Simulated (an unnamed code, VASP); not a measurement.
**SbP (buckled honeycomb sheet of PSb) in two plane-wave programs**

Aim: how closely do two programs agree when they are given the same cell, functional and k mesh? Of the first pair: The structure shown is the start of the unnamed-code relaxation below; VASP solves that cell, so the two are compared at the walk's first step.

Method: plane waves, with VASP 6.6.1 beside it; PBE, in the unnamed code.

## 1. Set-up

The cell holds 2 atoms: 1 P and 1 Sb. Its edges and angles: a = 3.504 Å, b = 3.504 Å, c = 14.400 Å, α = 90.0°, β = 90.0°, γ = 120.0°. As first built, before any earlier steps moved the atoms or strained the cell (in the runner's words): own sheet built from covalent radii; start for a relaxation. Vacuum lies along c.

## 2. The unnamed code: relaxation, PBE

The unnamed code runs on its default PAW (the set named soft_2) files.

The two programs are compared at the cell with which this relaxation starts, whose forces are those of its first step.

File input.yaml:

```yaml
crystal:
  lattice:
    - [3.503541, 0.0, 0.0]
    - [-1.751771, 3.034156, 0.0]
    - [0.0, 0.0, 14.4]
  atoms:
    - { symbol: P, position: [0.33333333, 0.66666667, 0.54861111] }
    - { symbol: Sb, position: [0.66666667, 0.33333333, 0.45138889] }
kpoints:
  mp_grid: { grid: [6, 6, 1] }
scf:
  occupations: { method: fermi_dirac, width: 0.05 }
  max_iter: 100
hamiltonian:
  xc: pbe
relax:
  adjacent_minimum: "off"
  f_tol: 0.05
  max_steps: 40
  cell: { fix: [c, alpha, beta] }
```

Started as:

```
$ dft run input.yaml --threads 4 --pin off --max-ram 10240MiB --backend cpu --events-out ev --progress --plain --runs-dir out
```

Numbers of over 12 decimals in the logs are rounded to 6 here.

The log of the run:

```text
Engine: dft, aarch64-unknown-linux-gnu
Pseudopotentials: kind: paw
Pseudopotential: P, paw, valence charge 5, recommended cutoff 420 eV (normal), P.paw
Pseudopotential: Sb, paw, valence charge 15, recommended cutoff 420 eV (normal), Sb.paw
Functional definition: PBE
  parameter kappa = 0.804
  parameter beta = 0.066725
  exchange = pbe_x(kappa = kappa, mu = beta*pi^2/3)
  correlation = pbe_c(beta = beta)
Crystal: 2 atoms, lattice volume = 153.076 Å³
Basis set: ecut = 420 eV, 2971 PW (Γ), exchange–correlation on 48×48×200 points (8 copies of the dense FFT grid, shifted against one another)
Bands: 14, of which v1, the nominal top of the filled ones, is band 10 counted from 1 (9 counted from 0)
Symmetry: 6 space group operations
Space group: P3m1 (ITA 156), of the structure as read, at distance tolerance 5.3e-5 Å
k-points: 7 of 36 (time reversal used)
Non-local potential: P, projectors of the file, l = 0: 2, l = 1: 2, l = 2: 2
Non-local potential: Sb, projectors of the file, l = 0: 2, l = 1: 2, l = 2: 2, l = 3: 2
PAW form: soft (Blöchl's): semilocal exchange-correlation on the pseudo side does not see the compensation charge
PAW one-centre angular grid: P, 110 points (default); XC on 64 Gauss nodes
PAW one-centre angular grid: Sb, 590 points (default); XC on 64 Gauss nodes
Initial density: superposition of atomic densities (neutral atoms: chi_scale 0, normalization atom), corrected by the library's trained network
Initial wavefunctions: pseudopotential atomic-orbital guess
Functional: x = pbe(κ = 0.804, μ = 0.219515), c = pbe(β = 0.066725)
SCF iter   1: F=—  HF=-7239.599815 eV  |F-HF|=—  |Δ(HF+E_count)|=         —  Δρ=1.50e-3  dr2=4.90e-3  ethr=1.77e-3  ⟨swp⟩=9.4  Hψ=776  notcnv=0
preconditioner: auto → none  [insulator: Δε(μ)=1.456 eV  Ē_g=9.390 eV  σ=0.050 eV  W_gap=1.00  n_scr=8 (ndim 8)  ℏωp=9.5 eV  f_vac=0.622  D(μ)=0.00/eV (n_scr^D=0)  ε∞_Penn≈2.0]
SCF iter   2: F=—  HF=-7239.598867 eV  |F-HF|=—  |Δ(HF+E_count)|=   9.48e-4  Δρ=8.44e-4  dr2=1.77e-3  ethr=2.45e-5  ⟨swp⟩=2.1  Hψ=253  notcnv=0
SCF iter   3: F=—  HF=-7239.599405 eV  |F-HF|=—  |Δ(HF+E_count)|=   5.38e-4  Δρ=5.78e-4  dr2=3.42e-3  ethr=8.83e-6  ⟨swp⟩=3.3  Hψ=205  notcnv=0
SCF iter   4: F=—  HF=-7239.599024 eV  |F-HF|=—  |Δ(HF+E_count)|=   3.82e-4  Δρ=2.78e-4  dr2=3.19e-4  ethr=8.83e-6  ⟨swp⟩=2.3  Hψ=136  notcnv=0
SCF iter   5: F=—  HF=-7239.599081 eV  |F-HF|=—  |Δ(HF+E_count)|=   5.73e-5  Δρ=9.05e-5  dr2=1.23e-5  ethr=1.59e-6  ⟨swp⟩=2.1  Hψ=128  notcnv=0
SCF iter   6: F=—  HF=-7239.599098 eV  |F-HF|=—  |Δ(HF+E_count)|=   1.76e-5  Δρ=1.56e-5  dr2=3.95e-7  ethr=6.16e-8  ⟨swp⟩=3.0  Hψ=196  notcnv=0
SCF iter   7: F=-7239.599099 eV  HF=-7239.599099 eV  |F-HF|=1.87e-8  |Δ(HF+E_count)|=   5.82e-7  Δρ=3.88e-6  dr2=1.29e-8  ethr=5.00e-10  ⟨swp⟩=6.0  Hψ=357  notcnv=0
SCF 1 converged in 7 iterations: F = -7239.599099 eV  dr2 = 1.29e-8
  greatest PAW one-centre occupation: 0.996 electrons in one spin orbital (limit 2), on the Sb atom at site 1 (counted from 0), in its partial waves of l = 2
relax step   1: F+E_penalty+E_count = -7239.59909908 eV  Δ(F+E_penalty+E_count) = +0.000e0 eV  max|allowed force component| = 1.536e0 eV/Å  Δτ_max = 0.0000 Å  P = +3.702 GPa  Ω = 153.076 Å³  fix = [c, alpha, beta]  reactions: c +2.248 GPa  (7 SCF iters, dr2 threshold 1.00e-7 eV, accepted)
[...]
relax step   2: F+E_penalty+E_count = -7239.85971819 eV  Δ(F+E_penalty+E_count) = -2.606e-1 eV  max|allowed force component| = 3.141e-1 eV/Å  Δτ_max = 0.0392 Å  P = +0.261 GPa  Ω = 168.085 Å³  energy of the carried Pulay correction = -1.026e-3 eV  fix = [c, alpha, beta]  reactions: c -0.447 GPa  (7 SCF iters, dr2 threshold 2.00e-7 eV, accepted)
[...]
relax step   3: F+E_penalty+E_count = -7239.86152559 eV  Δ(F+E_penalty+E_count) = -1.807e-3 eV  max|allowed force component| = 4.852e-1 eV/Å  Δτ_max = 0.0528 Å  P = +0.070 GPa  Ω = 178.425 Å³  energy of the carried Pulay correction = -1.680e-3 eV  fix = [c, alpha, beta]  reactions: c +0.589 GPa  (7 SCF iters, dr2 threshold 2.00e-7 eV, accepted)
[...]
relax step   4: F+E_penalty+E_count = -7239.87830481 eV  Δ(F+E_penalty+E_count) = -1.678e-2 eV  max|allowed force component| = 3.438e-2 eV/Å  Δτ_max = 0.0272 Å  P = +0.022 GPa  Ω = 174.339 Å³  energy of the carried Pulay correction = -1.426e-3 eV  fix = [c, alpha, beta]  reactions: c +0.038 GPa  (7 SCF iters, dr2 threshold 2.00e-7 eV, accepted)
[...]
relax step   5: F+E_penalty+E_count = -7239.88043901 eV  Δ(F+E_penalty+E_count) = -2.134e-3 eV  max|allowed force component| = 3.358e-2 eV/Å  Δτ_max = 0.0000 Å  P = +0.036 GPa  Ω = 174.339 Å³  fix = [c, alpha, beta]  reactions: c +0.041 GPa  stress off target by 3.41e-2 GPa on what of the cell is left free  SCF on the basis re-selected at this cell (its energy is not comparable with the rows above)  (7 SCF iters)
basis re-selected at this cell: Δ(F+E_penalty+E_count) = -2.134e-3 eV, ΔP = +0.014 GPa vs the last step (what re-selecting the basis moved, of the pressure what is left beyond the Pulay correction that the steps carried, after the strain that the cell walked since its last selection, with what the two solves' SCF thresholds leave and, on support functions, any second-order correction that the steps lacked; it is no measure of the basis error at this ecutwfc). The dense FFT grid was sized anew with the basis: this SCF ran on 25×25×100 points, the steps before it on 24×24×100, so part of this shift can come from that change (see relax.cell in the input reference). [rest of the remark cut]
SCF converged after 7 iterations
Free energy (F): -7239.880439 eV
Harris-Foulkes:  -7239.880439 eV  (|F-HF|=8.91e-11)
Internal energy: -7239.880439 eV  (E = F + TS)
E sigma→0 (E₀):  -7239.880439 eV
Fermi energy:    -0.909665 eV
--- Per-component energies (eV) ---
  E_band       = -363.080780
  E_kinetic    = 274.697695
  E_local      = -6338.753418  (includes V_loc(G=0)·N_el)
  E_nonlocal   = 396.749410
  E_hartree    = 2980.862606
  E_xc         = -198.358402
  E_vxc        = -154.820941  (∫ρ·V_xc dr)
  E_paw        = -5145.107703  (= ΣΔE_a)
  E_vpaw       = -502.678718  (= ΣTr[D̂ρ^β])
  E_aug_tail   = 0.000002  (compensation charges beyond the density's cutoff)
  E_ewald      = 790.029371
  E_smearing   = -0.000000  (= −TS)
  E_closure    = 0.000000  (closes the sum)
  Σ components = -7239.880439   (vs F -7239.880439, Δ=0.00e0)
--- Forces (eV/Å), atoms counted from 1 ---
  atom   1  P      0.00000000    -0.00000000     0.03358331
  atom   2  Sb    -0.00000000     0.00000000    -0.03358327
  max |Σ_I F_I| component: 4.25e-8 eV/Å
--- Stress (GPa, compression-positive) ---
        0.034078      -0.000000       0.000000
       -0.000000       0.034078       0.000000
        0.000000       0.000000       0.041306
  P = ⅓ Tr σ = 0.0365 GPa (0.365 kbar)
--- Relaxed structure (4 steps of the walk, 4 accepted, 1 SCFs on fresh bases) ---
  F+E_penalty+E_count = -7239.88043901 eV   max|allowed force component| = 3.358e-2 eV/Å   (the final SCF, on the basis selected at the relaxed cell)
  cell:  # Å, volume = 174.3391 Å³
    - [3.738960, 3.080725297946948e-7, 0]
    - [-1.869480, 3.238034, 0]
    - [0, 0, 14.4]
  atoms:
    - { symbol: P, position: [0.333333, 0.666667, 0.549555] }
    - { symbol: Sb, position: [0.666667, 0.333333, 0.450445] }
```

Run time: 2.2 s. Hardware: 4 threads of Arm Neoverse V2, shared host; peak memory 0.38 GiB.

## 3. VASP: single point, PBE, start cell, pair 1

The same cell, functional, mesh and smearing now go to VASP, with its own data sets.

Lines of VASP's logs that name or quote its potential files are left out.

File INCAR:

```
SYSTEM = SbP
PREC = Accurate
ENCUT = 400
EDIFF = 1E-06
NELM = 120
ISMEAR = -1
SIGMA = 0.05
LREAL = .FALSE.
ALGO = Normal
GGA = PE
NBANDS = 11
LORBIT = 11
LWAVE = .FALSE.
LCHARG = .FALSE.
ISIF = 2
LASPH = .TRUE.
GGA_COMPAT = .FALSE.
EFERMI = MIDGAP
```

File POSCAR:

```
SbP
1.0
    3.5035410000      0.0000000000      0.0000000000
   -1.7517710000      3.0341560000      0.0000000000
    0.0000000000      0.0000000000     14.4000000000
P Sb
1 1
Direct
    0.3333334834      0.6666667765      0.5486111111
    0.6666668020      0.3333332235      0.4513888889
```

File KPOINTS:

```
Automatic mesh
0
Gamma
6 6 1
0 0 0
```

Potentials, in the order of the species: P and Sb (PBE family, release 64).

Started as:

```
$ mpirun -np 1 vasp_std
```

The log of the run:

```text
[banner, memory and clock lines left out]
running    1 mpi-ranks, on    1 nodes
 distrk:  each k-point on    1 cores,    1 groups
 distr:  one band on    1 cores,    1 groups

 POSCAR found type information on POSCAR P Sb
 POSCAR found :  2 types and       2 ions
 LDA part: xc-table for (Slater+PW92), standard interpolation
 POSCAR, INCAR and KPOINTS ok, starting setup
 FFT: planning ... GRIDC
 FFT: planning ... GRID_SOFT
 FFT: planning ... GRID
 WAVECAR not read
 entering main loop
       N       E                     dE             d eps       ncg     rms          rms(c)
DAV:   1     0.495096707964E+02    0.49510E+02   -0.29377E+03   154   0.528E+02
DAV:   2    -0.466796859976E+01   -0.54178E+02   -0.49746E+02   229   0.102E+02
DAV:   3    -0.912755154039E+01   -0.44596E+01   -0.44359E+01   198   0.355E+01
DAV:   4    -0.921085618861E+01   -0.83305E-01   -0.83272E-01   210   0.571E+00
DAV:   5    -0.921241128782E+01   -0.15551E-02   -0.15551E-02   219   0.745E-01    0.562E+00
DAV:   6    -0.895559524327E+01    0.25682E+00   -0.11903E+00   163   0.415E+00    0.351E+00
DAV:   7    -0.893382486019E+01    0.21770E-01   -0.18051E-01   181   0.224E+00    0.123E+00
DAV:   8    -0.893265132213E+01    0.11735E-02   -0.12229E-02   221   0.646E-01    0.371E-01
DAV:   9    -0.893198731638E+01    0.66401E-03   -0.31014E-03   192   0.291E-01    0.839E-02
DAV:  10    -0.893192241089E+01    0.64905E-04   -0.50951E-04   194   0.120E-01    0.468E-02
DAV:  11    -0.893188202045E+01    0.40390E-04   -0.83473E-05   192   0.455E-02    0.227E-02
DAV:  12    -0.893182440183E+01    0.57619E-04   -0.70448E-05   175   0.380E-02    0.126E-02
DAV:  13    -0.893185148594E+01   -0.27084E-04   -0.10813E-05   179   0.136E-02    0.900E-03
DAV:  14    -0.893192407682E+01   -0.72591E-04   -0.20447E-05   169   0.157E-02    0.602E-03
DAV:  15    -0.893195718797E+01   -0.33111E-04   -0.16498E-06   201   0.638E-03    0.362E-03
DAV:  16    -0.893197922702E+01   -0.22039E-04   -0.56282E-07   194   0.327E-03    0.143E-03
DAV:  17    -0.893199395643E+01   -0.14729E-04   -0.41273E-07   177   0.194E-03    0.645E-04
DAV:  18    -0.893199647279E+01   -0.25164E-05   -0.87121E-08   178   0.937E-04    0.573E-04
DAV:  19    -0.893199798191E+01   -0.15091E-05   -0.22423E-07   166   0.112E-03    0.254E-04
DAV:  20    -0.893199811725E+01   -0.13534E-06   -0.49439E-09   144   0.254E-04
   1 F= -.89319981E+01 E0= -.89319981E+01  d E =-.104165E-06
```

From OUTCAR (step 3):

```text
ion  position               nearest neighbor table
   1  0.333  0.667  0.549-   2 2.46   2 2.46   2 2.46
   2  0.667  0.333  0.451-   1 2.46   1 2.46   1 2.46

  LATTYP: Found a hexagonal cell.
 ALAT       =     3.5035410000
 C/A-ratio  =     4.1101274396

 Subroutine GETGRP returns: Found  6 space group operations
 (whereof  6 operations were pure point group operations)

The static configuration has the point symmetry C_3v.

 Found      7 irreducible k-points:

   k-points           NKPTS =      7   k-points in BZ     NKDIM =      7   number of bands    NBANDS=     11

   dimension x,y,z NGX =    24 NGY =   24 NGZ =   96
   dimension x,y,z NGXF=    48 NGYF=   48 NGZF=  192

   ENCUT  =  400.0 eV  29.40 Ry    5.42 a.u.   5.71  5.71 23.48*2*pi/ulx,y,z

   NELECT =      10.0000    total number of electrons

 k-points in reciprocal lattice and weights: Automatic mesh
   0.00000000  0.00000000  0.00000000       0.028
   0.16666667  0.00000000  0.00000000       0.167
   0.33333333  0.00000000  0.00000000       0.167
   0.50000000  0.00000000  0.00000000       0.083
   0.16666667  0.16666667  0.00000000       0.167
   0.33333333  0.16666667  0.00000000       0.333
   0.33333333  0.33333333  0.00000000       0.056

 average (electrostatic) potential at core
       1 -89.7155       2 -93.9503

 E-fermi :  -0.9321

 k-point     1 :       0.0000    0.0000    0.0000
  band No.  band energies     occupation
      1     -15.3136      2.00000
      2      -8.3673      2.00000
      3      -2.6288      2.00000
      4      -1.6493      2.00000
      5      -1.6493      2.00000
      6       1.4610      0.00000
      7       2.3965      0.00000
      8       2.3965      0.00000
      9       2.9404      0.00000
     10       3.3689      0.00000
    ...

 k-point     2 :       0.1667    0.0000    0.0000
  band No.  band energies     occupation
      1     -14.8912      2.00000
      2      -8.1364      2.00000
      3      -4.0127      2.00000
      4      -2.3850      2.00000
      5      -2.3769      2.00000
      6       1.0525      0.00000
      7       2.8829      0.00000
      8       3.1043      0.00000
      9       3.5971      0.00000
     10       3.8779      0.00000
    ...

 k-point     3 :       0.3333    0.0000    0.0000
  band No.  band energies     occupation
      1     -13.6768      2.00000
      2      -8.6347      2.00000
      3      -5.7936      2.00000
      4      -3.3508      2.00000
      5      -2.3806      2.00000
      6      -0.1134      0.00000
      7       1.9825      0.00000
      8       3.3530      0.00000
      9       4.4182      0.00000
     10       4.9099      0.00000
    ...

  Total        4.2895521      4.2895535      2.2908658     -0.0000007      0.0000000     -0.0000000
  in kB       44.8967524     44.8967670     23.9774298     -0.0000074      0.0000000     -0.0000000
  external PRESSURE =      37.9236497 kB  Pullay stress =       0.0000000 kB

  energy-cutoff  :      400.00
  volume of cell :      153.08
      direct lattice vectors                 reciprocal lattice vectors
     3.503541000  0.000000000  0.000000000     0.285425517  0.164790519  0.000000000
    -1.751771000  3.034156000  0.000000000     0.000000000  0.329580944  0.000000000
     0.000000000  0.000000000 14.400000000     0.000000000  0.000000000  0.069444444

 POSITION                                       TOTAL-FORCE (eV/Angst)
 -----------------------------------------------------------------------------------
      0.00000      2.02277      7.90000        -0.000000     -0.000000      1.640742
      1.75177      1.01139      6.50000         0.000000      0.000000     -1.640742
 -----------------------------------------------------------------------------------
    total drift:                               -0.000170     -0.000034     -0.000256

  FREE ENERGIE OF THE ION-ELECTRON SYSTEM (eV)
  ---------------------------------------------------
  free  energy   TOTEN  =        -8.9319981172 eV

  energy  without entropy=       -8.9319980131  energy(sigma->0) =       -8.93199807

 total charge
# of ion       s       p       d       tot
------------------------------------------
    1        1.104   1.415   0.000   2.519
    2        1.188   1.248   0.066   2.502
--------------------------------------------------
tot          2.291   2.663   0.066   5.020

[... 3 further parts left out ...]
```

## 4. Side by side

Known differences besides the potentials themselves: the data sets hold 20 valence electrons in the unnamed code (on its default PAW (the set named soft_2) files) and 10 in VASP; the cutoff is 420 eV in the unnamed code and 400 eV in VASP. Total energies have different zeros and are not compared.

Forces (eV/Å; atoms numbered as in POSCAR):

```csv
atom,"unnamed code x, y, z","VASP x, y, z"
P1,"0.000, 0.000, 1.536","0.000, 0.000, 1.641"
Sb2,"0.000, 0.000, -1.536","0.000, 0.000, -1.641"
```

The forces differ by 60 meV/Å r.m.s., which is 6.4 % of the r.m.s. force of 0.947 eV/Å (both taken over all components). Where the cell holds vacuum, a pressure given here is an average over it and none of the material.

## 5. The unnamed code: relaxation, PBE

This run makes the geometry at which the two programs are then compared.

The structure compared here is the end of the unnamed-code relaxation.

This is the run of step 2 again, met here at its other cell.

## 6. VASP: single point, PBE, cell relaxed in part, pair 2

The same cell, functional, mesh and smearing now go to VASP, with its own data sets.

Edit INCAR of step 3 so:

```diff
@@ -2,3 +2,3 @@
 PREC = Accurate
-ENCUT = 400
+ENCUT = 500
 EDIFF = 1E-06
```

File POSCAR:

```
SbP
1.0
    3.7389601562      0.0000003081      0.0000000000
   -1.8694803449      3.2380343250      0.0000000000
    0.0000000000      0.0000000000     14.4000000000
P Sb
1 1
Direct
    0.3333333333      0.6666666667      0.5495547632
    0.6666666667      0.3333333333      0.4504452368
```

KPOINTS is that of step 3.

Started as:

```
$ mpirun -np 1 vasp_std
```

The log of the run:

```text
[... set-up lines as in an earlier step ...]
 entering main loop
       N       E                     dE             d eps       ncg     rms          rms(c)
DAV:   1     0.519005503883E+02    0.51901E+02   -0.30304E+03   154   0.605E+02
DAV:   2    -0.438581198172E+01   -0.56286E+02   -0.52233E+02   237   0.103E+02
DAV:   3    -0.936335159211E+01   -0.49775E+01   -0.49526E+01   214   0.360E+01
DAV:   4    -0.946273235972E+01   -0.99381E-01   -0.99367E-01   194   0.600E+00
[...]
DAV:  16    -0.921897062274E+01   -0.26906E-05   -0.21829E-07   175   0.236E-03    0.198E-03
DAV:  17    -0.921899005212E+01   -0.19429E-04   -0.92529E-07   172   0.308E-03    0.188E-03
DAV:  18    -0.921899071524E+01   -0.66312E-06   -0.31790E-08   168   0.889E-04
   1 F= -.92189907E+01 E0= -.92189907E+01  d E =-.949633E-08
```

Hardware: 1 MPI rank of Intel Xeon 6975P-C (Granite Rapids), shared host.

From OUTCAR (step 6):

```text
  Total        0.0380827      0.0380827      0.1118619      0.0000000      0.0000000     -0.0000000
  in kB        0.3499804      0.3499804      1.0280113      0.0000000      0.0000000     -0.0000000
  external PRESSURE =       0.5759907 kB  Pullay stress =       0.0000000 kB

 POSITION                                       TOTAL-FORCE (eV/Angst)
 -----------------------------------------------------------------------------------
     -0.00000      2.15869      7.91359        -0.000000     -0.000000      0.083221
      1.86948      1.07934      6.48641         0.000000      0.000000     -0.083221
 -----------------------------------------------------------------------------------
    total drift:                               -0.000000     -0.000000     -0.000281

  FREE ENERGIE OF THE ION-ELECTRON SYSTEM (eV)
  ---------------------------------------------------
  free  energy   TOTEN  =        -9.2189907152 eV

  energy  without entropy=       -9.2189907057  energy(sigma->0) =       -9.21899071

[... 1 part as in an earlier step ...]

[... 2 further parts left out ...]
[key lines of the parts left out:]
E-fermi :  -1.5192
```

(Part 1 of 2 ends here.)

[Lines on the potential files, build, host, timing and source positions are cut from VASP's logs without a mark.]

[Logs are printed without paths, hosts, clocks, repeated set-up lines and the standing remarks that a program may print on its own settings, such as how far it seeks lower states.]

[Hosts, paths, dates, database ids (printed as entryN), source tags and the programs' standing remarks are cut or masked in the printed files.]

[VASP runs that did not converge can be left out without a line of their own.]
